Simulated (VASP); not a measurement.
**CdBr$_{2}$ (space group P6_3mc): computed properties**

Calculation: r2SCAN meta-GGA, VASP's PBE PAW potentials (set 64) (plane waves; VASP).

For CdBr2, the space group comes out as P6_3mc (186) and the cell is a = b = 4.008 Å, c = 12.926 Å, α = β = 90.00°, γ = 120.00°. The volume per atom comes out as 29.97 Å³/atom and the band gap (over mesh and band path) is 3.48 eV. The smallest direct gap (over mesh and band path) is 3.49 eV, the band-edge character without spin-orbit coupling comes out as indirect, Γ-M at 0.20 to Γ and the band gap with spin-orbit coupling is 3.33 eV. The density comes out as 5.03 g/cm³. The mean ε∞ (independent particles) is 3.97.

```
CdBr2
1.0
    4.00772     0.00000     0.00000
   -2.00386     3.47079     0.00000
    0.00000     0.00000    12.92645
Cd Br
2 4
Direct
  0.66667   0.33333   0.87500
  0.33333   0.66667   0.37500
  0.00000   0.00000   0.75401
  0.00000   0.00000   0.25401
  0.33333   0.66667   0.99598
  0.66667   0.33333   0.49598
```

The path is coarsely sampled, so an indirect gap can come out somewhat too large.

The structure comes from a computed database's CdBr2 entry (P6_3mc); how it stands against other phases isn't given here. It was relaxed first. Symmetry was kept, so distortions that lower it aren't found.
